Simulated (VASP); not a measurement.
Input:

```
Pt
1.0
    0.00000     1.98298     1.98298
    1.98298     0.00000     1.98298
    1.98298     1.98298     0.00000
Pt
1
Direct
  0.00000   0.00000   0.00000
```

All values below come from PBE GGA, VASP's PBE PAW potentials (set 64) (plane waves; VASP). Numerical set-up: 480 eV cut-off, 14×14×14 Γ-centred mesh, first-order Methfessel-Paxton smearing of 0.10 eV, potentials Pt.

Stress in GPa, positive for a compressed cell; the cube axes lie along x, y and z, and the ions stay on their sites.

```csv
strain,σxx,σyy,σzz
none,0.08,0.08,0.08
"εxx = +0.5 %, εyy = +0.5 %, εzz = +0.5 %",-3.53,-3.53,-3.53
"εxx = -0.5 %, εzz = -0.5 %",2.88,2.28,2.88
εzz = -1.5 %,3.51,3.51,5.19
"εyy = +1.0 %, εzz = +1.0 %",-3.98,-4.97,-4.97
"εxx = -1.5 %, εyy = -1.5 %, εzz = -1.5 %",12.98,12.98,12.98
```

Question: Fit C11 and C12 to these rows, and predict the stress for εzz = -4.0 %.

Answer: Least squares on Δσ_i = −C11 ε_i − C12 (ε_j + ε_k) over all components shown gives C11 = 346 GPa and C12 = 238 GPa, and so σxx, σyy, σzz = 9.59, 9.59, 13.94 GPa. The run gave 10.40, 10.40, 14.42 GPa; the difference holds the non-linear terms and numerical noise. The fitted constants are effective ones: the strongly compressed rows weigh most and the crystal stiffens under compression, so C11 + 2 C12 comes out higher than at zero strain.

Left out are shears, moved atoms, failed runs and, from the fit, strains over 2.5 %.

The compound is Pt in the fcc structure.
